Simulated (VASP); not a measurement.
# Ag4W6C5 (an interface model) in VASP: relaxation of the atoms with PBE

Aim: the relaxation of the atoms of Ag4W6C5 (an interface model) with PBE.

Program: VASP 6.6.1. These are calculated values, not measurements. Logs are shortened: lines on timing, memory, paths and dates and some standing lists are left out, and cuts for length are marked.

## (1) The crystal as given

The cell holds a interface, 15 atoms: a = 2.923 Å, b = 2.923 Å, c = 36.354 Å, α = 90.00°, β = 90.00°, γ = 120.00°.

The cell was built by a generator and needn't be a form met in nature.

## (2) Relaxation of the atoms, PBE

File INCAR:

```
PREC     = Accurate       # precision mode
ENCUT    = 520            # plane-wave cutoff, eV
EDIFF    = 1E-6           # SCF threshold, eV
ISMEAR   = 1              # smearing method
SIGMA    = 0.1            # smearing width, eV
LREAL    = F              # projectors in reciprocal space
LASPH    = T              # aspherical terms in the spheres
NELM     = 120            # most SCF steps
ALGO     = Fast           # electronic algorithm
ISIF     = 2              # what is computed and relaxed
LWAVE    = F              # write WAVECAR
LCHARG   = F              # write CHGCAR
LDIPOL   = T            
IDIPOL   = 3            
DIPOL    = 0.5 0.5 0.462
GGA      = PE             # functional
IBRION   = 2              # ionic algorithm
NSW      = 90             # ionic steps
EDIFFG   = -0.02          # ionic threshold
KPAR     = 4
```

File KPOINTS:

```
regular mesh
0
Gamma
  13 13 1
```

File POSCAR:

```
Ag4W6C5
1.0
    1.4613884900      2.5311991400      0.0000000000
   -2.9227769700      0.0000000000      0.0000000000
    0.0000000000      0.0000000000     36.3535415100
W C Ag
6 5 4
Selective dynamics
Direct
    0.0000000000      0.0000000000      0.1650458200  F F F
    0.0000000000      0.0000000000      0.2435038500  T T T
    0.0000000000      0.0000000000      0.3219618700  T T T
    0.0000000000      0.0000000000      0.4004199000  T T T
    0.0000000000      0.0000000000      0.4788779300  T T T
    0.0000000000      0.0000000000      0.5573359600  T T T
    0.6666670000      0.3333330000      0.2042748300  T T T
    0.6666670000      0.3333330000      0.2827328600  T T T
    0.6666670000      0.3333330000      0.3611908900  T T T
    0.6666670000      0.3333330000      0.4396489200  T T T
    0.6666670000      0.3333330000      0.5181069500  T T T
    0.0000000000      0.0000000000      0.6398588700  T T T
    0.6666670000      0.3333330000      0.7048906400  T T T
    0.3333330000      0.6666670000      0.7699224100  T T T
    1.0000000000      0.0000000000      0.8349541800  T T T
```

Potentials or basis: VASP PAW PBE potentials, release 64 (W_sv, C, Ag).

On the command line:

```sh
$ cat potpaw_PBE.64/W_sv/POTCAR potpaw_PBE.64/C/POTCAR potpaw_PBE.64/Ag/POTCAR > POTCAR
$ mpirun -np 4 vasp_std > vasp.out
```

OUTCAR:

```text
PREC = Accurate
   ENCUT = 520
   EDIFF = 1E-6
   ISMEAR = 1
   LREAL = F
   LASPH = T
   NELM = 120
   ISIF = 2
   GGA = PE
   IBRION = 2
   NSW = 90
   EDIFFG = -0.02

 ion  position               nearest neighbor table
   1  0.000  0.000  0.165-   7 2.21   7 2.21   7 2.21   2 2.85
   2  0.000  0.000  0.244-   8 2.21   7 2.21   8 2.21   8 2.21   7 2.21   7 2.21   3 2.85   1 2.85

   3  0.000  0.000  0.322-   8 2.21   9 2.21   8 2.21   8 2.21   9 2.21   9 2.21   2 2.85   4 2.85

   4  0.000  0.000  0.400-   9 2.21  10 2.21   9 2.21   9 2.21  10 2.21  10 2.21   3 2.85   5 2.85

   5  0.000  0.000  0.479-  10 2.21  11 2.21  10 2.21  10 2.21  11 2.21  11 2.21   4 2.85   6 2.85

   6  0.000  0.000  0.557-  11 2.21  11 2.21  11 2.21   5 2.85  12 3.00
   7  0.667  0.333  0.204-   1 2.21   2 2.21   1 2.21   1 2.21   2 2.21   2 2.21
   8  0.667  0.333  0.283-   2 2.21   3 2.21   2 2.21   3 2.21   2 2.21   3 2.21
   9  0.667  0.333  0.361-   4 2.21   3 2.21   4 2.21   4 2.21   3 2.21   3 2.21
  10  0.667  0.333  0.440-   5 2.21   4 2.21   5 2.21   5 2.21   4 2.21   4 2.21
  11  0.667  0.333  0.518-   6 2.21   5 2.21   6 2.21   6 2.21   5 2.21   5 2.21
  12  0.000  0.000  0.640-  13 2.90  13 2.90  13 2.90   6 3.00
  13  0.667  0.333  0.705-  14 2.90  12 2.90  14 2.90  12 2.90  12 2.90  14 2.90
  14  0.333  0.667  0.770-  13 2.90  15 2.90  13 2.90  15 2.90  15 2.90  13 2.90
  15  0.000  0.000  0.835-  14 2.90  14 2.90  14 2.90

  LATTYP: Found a hexagonal cell.
 ALAT       =     2.9227770023
 C/A-ratio  =    12.4380140810

  Lattice vectors:

 A1 = (   1.4613884900,   2.5311991400,   0.0000000000)
 A2 = (  -2.9227769700,   0.0000000000,   0.0000000000)
 A3 = (   0.0000000000,   0.0000000000,  36.3535415100)

Analysis of symmetry for initial positions (statically):
=====================================================================
 Subroutine PRICEL returns:
 Original cell was already a primitive cell.

 Routine SETGRP: Setting up the symmetry group for a
 hexagonal supercell.

 Subroutine GETGRP returns: Found  6 space group operations
 (whereof  6 operations were pure point group operations)
 out of a pool of 24 trial point group operations.

The static configuration has the point symmetry C_3v.

Analysis of symmetry for dynamics (positions and initial velocities):
=====================================================================
 Subroutine PRICEL returns:
 Original cell was already a primitive cell.

 Routine SETGRP: Setting up the symmetry group for a
 hexagonal supercell.

 Subroutine GETGRP returns: Found  6 space group operations
 (whereof  6 operations were pure point group operations)
 out of a pool of 24 trial point group operations.

The dynamic configuration has the point symmetry C_3v.

Analysis of constrained symmetry for selective dynamics:
=====================================================================
 Subroutine PRICEL returns:
 Original cell was already a primitive cell.

 Routine SETGRP: Setting up the symmetry group for a
 hexagonal supercell.

 Subroutine GETGRP returns: Found  6 space group operations
 (whereof  6 operations were pure point group operations)
 out of a pool of 24 trial point group operations.

The constrained configuration has the point symmetry C_3v.

 Subroutine INISYM returns: Found  6 space group operations
 (whereof  6 operations are pure point group operations),
 and found     1 'primitive' translations

----------------------------------------------------------------------------------------

                                     Primitive cell

  volume of cell :     268.9482

  direct lattice vectors                    reciprocal lattice vectors
     1.461388490  2.531199140  0.000000000     0.000000000  0.395069666  0.000000000
    -2.922776970  0.000000000  0.000000000    -0.342140372  0.197534834  0.000000000
     0.000000000  0.000000000 36.353541510     0.000000000  0.000000000  0.027507636

  length of vectors
     2.922777002  2.922776970 36.353541510     0.395069666  0.395069671  0.027507636

  position of ions in fractional coordinates (direct lattice)
     0.000000000  0.000000000  0.165045820
     0.000000000  0.000000000  0.243503850
     0.000000000  0.000000000  0.321961870
     0.000000000  0.000000000  0.400419900
     0.000000000  0.000000000  0.478877930
     0.000000000  0.000000000  0.557335960
     0.666667000  0.333333000  0.204274830
     0.666667000  0.333333000  0.282732860
     0.666667000  0.333333000  0.361190890
     0.666667000  0.333333000  0.439648920
     0.666667000  0.333333000  0.518106950
     0.000000000  0.000000000  0.639858870
     0.666667000  0.333333000  0.704890640
     0.333333000  0.666667000  0.769922410
[... 39 lines left out ...]
     0.000000000  0.000000000  0.000000000

 Subroutine IBZKPT returns following result:
 ===========================================

 Found     21 irreducible k-points:

 Following reciprocal coordinates:
            Coordinates               Weight
  0.000000  0.000000  0.000000      1.000000
  0.076923  0.000000  0.000000      6.000000
  0.153846  0.000000  0.000000      6.000000
  0.230769  0.000000  0.000000      6.000000
  0.307692  0.000000  0.000000      6.000000
  0.384615  0.000000  0.000000      6.000000
[... 13 lines left out ...]
  0.384615  0.230769  0.000000      6.000000
  0.307692  0.307692  0.000000      6.000000
   k-points           NKPTS =     21   k-points in BZ     NKDIM =     21   number of bands    NBANDS=     88
   number of dos      NEDOS =    301   number of ions     NIONS =     15
   total plane-waves  NPLWV = 155520
   dimension x,y,z NGX =    24 NGY =   24 NGZ =  270
   dimension x,y,z NGXF=    48 NGYF=   48 NGZF=  540
   ions per type =               6   5   4
   NGX,Y,Z   is equivalent  to a cutoff of  13.65, 13.65, 12.35 a.u.
   NGXF,Y,Z  is equivalent  to a cutoff of  27.30, 27.30, 24.69 a.u.
 SYSTEM =  unknown system
   PREC   = accura    normal or accurate (medium, high low for compatibility)
   ISTART =      0    job   : 0-new  1-cont  2-samecut
   ICHARG =      2    charge: 1-file 2-atom 10-const
   ISPIN  =      1    spin polarized calculation?
   LNONCOLLINEAR =      F non collinear calculations
   LSORBIT =      F    spin-orbit coupling
   LASPH  =      T    aspherical Exc in radial PAW
   ENCUT  =  520.0 eV  38.22 Ry    6.18 a.u.   5.43  5.43 67.59*2*pi/ulx,y,z
   NELM   =    120;   NELMIN=  2; NELMDL= -5     # of ELM steps
   EDIFF  = 0.1E-05   stopping-criterion for ELM
   LREAL  =      F    real-space projection
   EDIFFG = -.2E-01   stopping-criterion for IOM
   NSW    =     90    number of steps for IOM
   IBRION =      2    ionic relax: 0-MD 1-quasi-New 2-CG
   NFREE  =      1    steps in history (QN), initial steepest desc. (CG)
   ISIF   =      2    stress and relaxation
   ISYM   =      2    0-nonsym 1-usesym 2-fastsym
   POTIM  = 0.5000    time-step for ionic-motion
   TEBEG  =    0.0;   TEEND  =   0.0 temperature during run
   PSTRESS=    0.0 pullay stress
   NELECT =     148.0000    total number of electrons
   NUPDOWN=      -1.0000    fix difference up-down
   EMIN   =  10.00;   EMAX   =-10.00  energy-range for DOS
   EFERMI =   0.00;   METHOD = LEGACY
   ISMEAR =     1;   SIGMA  =   0.10  broadening in eV -4-tet -1-fermi 0-gaus
   EFERMI_NEDOS =   21; number of points for ismear=-14 and -15
   IALGO  =     68    algorithm
   IMIX   =      4    mixing-type and parameters
     AMIX     =   0.40;   BMIX     =  1.00
     AMIX_MAG =   1.60;   BMIX_MAG =  1.00
  volume/ion in A,a.u.               =      17.93       121.00
  Fermi-wavevector in a.u.,A,eV,Ry     =   1.341547  2.535156 24.487056  1.799748
  Thomas-Fermi vector in A             =   2.469772
   LORBIT       =      0    0 simple, 1 ext, 2 COOP (PROOUT), +10 PAW based schemes
   GGA     = PE    functional components
   LHFCALC =     F    Hartree Fock is set to
   AEXX    =    0.0000 exact exchange contribution
   IVDW    =     0    specifies the selected vdW correction
   LEPSILON=     F    determine dielectric tensor
   LRPA    =     F    only Hartree local field effects (RPA)
 conjugate gradient relaxation of ions
 non-spin polarized calculation
 RMM-DIIS sequential band-by-band and
 Methfessel and Paxton  Order N= 1 SIGMA  =   0.10
  energy-cutoff  :      520.00
  volume of cell :      268.95
 maximum number of plane-waves:      7383
 NGX is ok and might be reduce to    24
   NGX = 11   NGY = 11   NGZ =135

--------------------------------------- Ionic step        1  -------------------------------------------

 number of electron     148.0000020 magnetization

 Free energy of the ion-electron system (eV)
  ---------------------------------------------------
  ext. energy  EPLUGINS =         0.00000000
  ---------------------------------------------------
  free energy    TOTEN  =      -132.89111972 eV

  energy without entropy =     -132.89110746  energy(sigma->0) =     -132.89111563

------------------------ aborting loop because EDIFF is reached ----------------------------------------

  FORCE on cell =-STRESS in cart. coord.  units (eV):
  Direction    XX          YY          ZZ          XY          YZ          ZX
  --------------------------------------------------------------------------------------
  -------------------------------------------------------------------------------------
  Total       -5.8071036     -5.8071038     -4.3439484     -0.0000000      0.0000000     -0.0000000
  in kB      -34.5940526    -34.5940536    -25.8777505     -0.0000001      0.0000000     -0.0000000
  external PRESSURE =     -31.6886189 kB  Pullay stress =       0.0000000 kB
[... 128 lines left out ...]
  FREE ENERGIE OF THE ION-ELECTRON SYSTEM (eV)
  ---------------------------------------------------
  free  energy   TOTEN  =      -132.9443297035 eV

  energy  without entropy=     -132.9451272211  energy(sigma->0) =     -132.94459554

 dipolmoment           0.000000      0.000000      0.003522 electrons x Angstroem

[... ionic steps 4 to 40 ...]

--------------------------------------- Ionic step       41  -------------------------------------------

 number of electron     148.0000022 magnetization

------------------------ aborting loop because EDIFF is reached ----------------------------------------
[... 93 lines left out ...]
--------------------------------------- Ionic step       43  -------------------------------------------

 number of electron     148.0000022 magnetization

 dipolmoment           0.000000      0.000000     -0.031839 electrons x Angstroem

 Free energy of the ion-electron system (eV)
  ---------------------------------------------------
  ext. energy  EPLUGINS =         0.00000000
  ---------------------------------------------------
  free energy    TOTEN  =      -133.00189630 eV

  energy without entropy =     -133.00184072  energy(sigma->0) =     -133.00187777

 E-fermi :   5.8016     XC(G=0):  -9.9466

 val. band max:        5.7869585868   @ k =   0.0769   0.0000   0.0000
 cond. band min:       5.8342723620   @ k =   0.0769   0.0000   0.0000
 fundamental gap:      0.0473137752
 Fermi energy:         5.8015623028

 k-point     1 :       0.0000    0.0000    0.0000
  band No.  band energies     occupation
      1     -68.4818      2.00000
      2     -68.4686      2.00000
      3     -68.4145      2.00000
      4     -68.3637      2.00000
      5     -68.3433      2.00000
      6     -68.2328      2.00000
[... 1858 lines left out ...]
     85       9.7390      0.00000
     86       9.7694      0.00000
 [bands above 86 left out]

------------------------ aborting loop because EDIFF is reached ----------------------------------------

 vacuum level on the upper side and lower side of the slab       (xc-potential included)        -1.036        -0.018

  FORCE on cell =-STRESS in cart. coord.  units (eV):
  Direction    XX          YY          ZZ          XY          YZ          ZX
  --------------------------------------------------------------------------------------
  -------------------------------------------------------------------------------------
  Total       -5.1860739     -5.1860740     -0.2995544     -0.0000000      0.0000000     -0.0000000
  in kB      -30.8944570    -30.8944579     -1.7845040     -0.0000001      0.0000000     -0.0000000
  external PRESSURE =     -21.1911396 kB  Pullay stress =       0.0000000 kB
[... 30 lines left out ...]
  FREE ENERGIE OF THE ION-ELECTRON SYSTEM (eV)
  ---------------------------------------------------
  free  energy   TOTEN  =      -133.0018963006 eV

  energy  without entropy=     -133.0018407189  energy(sigma->0) =     -133.00187777

 reached required accuracy - stopping structural energy minimisation

 vacuum level on the upper side and lower side of the slab         9.432        10.457
```

Wall time 1.9 h (4 MPI ranks of Intel Xeon Platinum 8488C (Sapphire Rapids), shared host); peak memory 0.7 GiB.

What came out:

- Free energy: -133.0019 eV
- Energy gained by relaxing: 7.4 meV/atom
- Ionic steps: 43
- Band gap on the k mesh: none (metal or under the smearing width)

The path:
```tsv
step	energy change (eV)	largest force (eV/Å)	pressure (GPa)
1	0.0000	1.0762	-3.17
3	-0.0532	0.5890	-2.89
5	-0.0716	0.3787	-3.09
7	-0.0834	0.2399	-3.28
9	-0.0895	0.1910	-3.28
11	-0.0920	0.2532	-3.30
13	-0.0944	0.2651	-3.26
15	-0.0959	0.2581	-3.21
17	-0.0970	0.2789	-3.10
19	-0.0981	0.2873	-3.00
21	-0.1014	0.2070	-2.82
23	-0.1038	0.1460	-2.72
25	-0.1059	0.1304	-2.51
27	-0.1086	0.0947	-2.29
29	-0.1096	0.0977	-2.20
31	-0.1100	0.0611	-2.16
33	-0.1101	0.0495	-2.15
35	-0.1103	0.0297	-2.13
37	-0.1105	0.0290	-2.13
39	-0.1106	0.0250	-2.13
41	-0.1107	0.0225	-2.12
43	-0.1108	0.0142	-2.12
```

Final structure:
```
W C Ag
1.0
     1.46139    2.53120    0.00000
    -2.92278    0.00000    0.00000
     0.00000    0.00000   36.35354
W C Ag
6 5 4
Direct
  0.00000 0.00000 0.16505
  0.00000 0.00000 0.24228
  0.00000 0.00000 0.32075
  0.00000 0.00000 0.39906
  0.00000 0.00000 0.47747
  0.00000 0.00000 0.55496
  0.66667 0.33333 0.20245
  0.66667 0.33333 0.28134
  0.66667 0.33333 0.35995
  0.66667 0.33333 0.43855
  0.66667 0.33333 0.51746
  0.00000 0.00000 0.63249
  0.66667 0.33333 0.69929
  0.33333 0.66667 0.76498
  0.00000 0.00000 0.83074
```

Levels at points of the mesh, in eV from the Fermi level:
```tsv
k point	band 73	band 74	band 75	band 76	band 77	band 78
(0.00, 0.00, 0.00)	-0.45	-0.45	-0.28	-0.09	-0.09	0.05
```
